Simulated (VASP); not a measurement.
Level of theory: PBE GGA, VASP's PBE PAW potentials (set 64) (plane waves; VASP).

Input for VASP

**KPOINTS**
```
K-points
0
Gamma
 8 8 1
```

**INCAR**
```
! general
SYSTEM =Te2Pt
PREC   =Accurate
ENCUT  =300
LREAL  =.FALSE.
LASPH  =.TRUE.

! electronic loop
EDIFF  =1E-6
NELM   =100
ALGO   =Normal
LMAXMIX=6

! smearing
ISMEAR =-1
SIGMA  =0.1

! functional
GGA    =PE

! ions
ISIF   =2

! output
LWAVE  =.FALSE.
LCHARG =.FALSE.
```

File POSCAR:
```
Te2Pt
1
    4.0135650000     0.0000000000     0.0000000000
   -2.0067830000     3.4758500000     0.0000000000
    0.0000000000     0.0000000000    17.2632730000
Pt Te
1 2
Direct
 -0.0012930000  -0.0100320000   0.5000770000
  0.3281390000   0.6682840000   0.5935650000
  0.6731540000   0.3417480000   0.4063580000
```

POTCAR, in this order: Pt Te (PBE.64 set). Program: vasp_std.

Output of the run:

OUTCAR:
```
 ion  position               nearest neighbor table
   1  0.999  0.990  0.500-   3 2.77   2 2.78   2 2.84   3 2.85   3 2.86   2 2.86
   2  0.328  0.668  0.594-   1 2.78   1 2.84   1 2.86
   3  0.673  0.342  0.406-   1 2.77   1 2.85   1 2.86
  LATTYP: Found a hexagonal cell.
 ALAT       =     4.0135650000
 C/A-ratio  =     4.3012316980
 Subroutine PRICEL returns:
 Original cell was already a primitive cell.
 Subroutine GETGRP returns: Found  1 space group operations
The static configuration has the point symmetry C_1 .
The dynamic configuration has the point symmetry C_1 .
 Subroutine INISYM returns: Found  1 space group operations
 Subroutine IBZKPT returns following result:
 Found     34 irreducible k-points:

 Following reciprocal coordinates:
            Coordinates               Weight
  0.000000  0.000000  0.000000      1.000000
  0.125000  0.000000  0.000000      2.000000
  0.000000  0.125000  0.000000      2.000000
 -0.125000  0.125000  0.000000      2.000000
  0.250000  0.000000  0.000000      2.000000
  0.000000  0.250000  0.000000      2.000000
 -0.250000  0.250000  0.000000      2.000000
  0.375000  0.000000  0.000000      2.000000
  0.000000  0.375000  0.000000      2.000000
 -0.375000  0.375000  0.000000      2.000000
  0.500000  0.000000  0.000000      1.000000
  0.000000  0.500000  0.000000      1.000000
  0.500000  0.500000  0.000000      1.000000
  0.125000  0.125000  0.000000      2.000000
 -0.125000  0.250000  0.000000      2.000000
 -0.250000  0.125000  0.000000      2.000000
  0.250000  0.125000  0.000000      2.000000
 -0.125000  0.375000  0.000000      2.000000
 -0.375000  0.250000  0.000000      2.000000
 -0.250000  0.375000  0.000000      2.000000
  0.125000  0.250000  0.000000      2.000000
  0.375000 -0.125000  0.000000      2.000000
...
```

File OSZICAR:
```
       N       E                     dE             d eps       ncg     rms          rms(c)
DAV:   1     0.117333224396E+03    0.11733E+03   -0.56705E+03  1020   0.704E+02
DAV:   2    -0.256915913529E+01   -0.11990E+03   -0.11635E+03  1577   0.151E+02
DAV:   3    -0.133223997577E+02   -0.10753E+02   -0.10581E+02  1265   0.540E+01
DAV:   4    -0.135345965766E+02   -0.21220E+00   -0.21199E+00  1527   0.889E+00
DAV:   5    -0.135367330022E+02   -0.21364E-02   -0.21364E-02  1512   0.859E-01    0.939E+00
DAV:   6    -0.132531919604E+02    0.28354E+00   -0.28428E+00  1083   0.160E+01    0.620E+00
DAV:   7    -0.130960043392E+02    0.15719E+00   -0.93096E-01  1139   0.987E+00    0.276E+00
DAV:   8    -0.130563842113E+02    0.39620E-01   -0.10472E-01  1370   0.285E+00    0.844E-01
DAV:   9    -0.130533088868E+02    0.30753E-02   -0.26944E-02  1335   0.149E+00    0.360E-01
DAV:  10    -0.130531505704E+02    0.15832E-03   -0.37405E-03  1384   0.492E-01    0.102E-01
DAV:  11    -0.130531309112E+02    0.19659E-04   -0.19926E-04  1447   0.761E-02    0.831E-02
DAV:  12    -0.130531224258E+02    0.84855E-05   -0.98332E-05  1398   0.511E-02    0.395E-02
DAV:  13    -0.130531172805E+02    0.51452E-05   -0.75479E-05  1363   0.377E-02    0.174E-02
DAV:  14    -0.130531261097E+02   -0.88291E-05   -0.27575E-05  1251   0.264E-02    0.107E-02
DAV:  15    -0.130531675650E+02   -0.41455E-04   -0.20868E-05  1146   0.257E-02    0.118E-02
DAV:  16    -0.130531693038E+02   -0.17388E-05   -0.37271E-06  1165   0.928E-03    0.855E-03
DAV:  17    -0.130531857140E+02   -0.16410E-04   -0.50855E-06  1177   0.107E-02    0.239E-03
DAV:  18    -0.130531936259E+02   -0.79118E-05   -0.27265E-07  1105   0.298E-03    0.188E-03
DAV:  19    -0.130532171302E+02   -0.23504E-04   -0.70128E-07   867   0.387E-03    0.159E-03
DAV:  20    -0.130532240769E+02   -0.69468E-05   -0.16105E-07  1049   0.197E-03    0.114E-03
DAV:  21    -0.130532263073E+02   -0.22304E-05   -0.87291E-08   979   0.192E-03    0.325E-04
DAV:  22    -0.130532267619E+02   -0.45462E-06   -0.98589E-09  1007   0.449E-04
   1 F= -.13053227E+02 E0= -.13035422E+02  d E =-.356100E-01
```

**OUTCAR**
```
------------------------ aborting loop because EDIFF is reached ----------------------------------------
  FORCE on cell =-STRESS in cart. coord.  units (eV):
  Direction    XX          YY          ZZ          XY          YZ          ZX
  --------------------------------------------------------------------------------------
  Total       -3.7190139     -3.5962023     -5.6676607     -0.0847200      0.1409057      0.1918915
  in kB      -24.7413796    -23.9243549    -37.7050879     -0.5636141      0.9373994      1.2765913
  external PRESSURE =     -28.7902741 kB  Pullay stress =       0.0000000 kB
  volume of cell :      240.83
      direct lattice vectors                 reciprocal lattice vectors
     4.013565000  0.000000000  0.000000000     0.249155053  0.143849742  0.000000000
    -2.006783000  3.475850000  0.000000000     0.000000000  0.287699412  0.000000000
     0.000000000  0.000000000 17.263273000     0.000000000  0.000000000  0.057926443
  FREE ENERGIE OF THE ION-ELECTRON SYSTEM (eV)
  ---------------------------------------------------
  free  energy   TOTEN  =       -13.0532267619 eV

  energy  without entropy=      -13.0176167389  energy(sigma->0) =      -13.03542175
```
(Selected blocks of OUTCAR.)

At this cut-off the stress carries a Pulay error, which pulls relaxed volumes low. The cell holds a wide vacuum, so values per volume refer to the whole cell.

The cell is a sheet with vacuum, built from a generated structure.
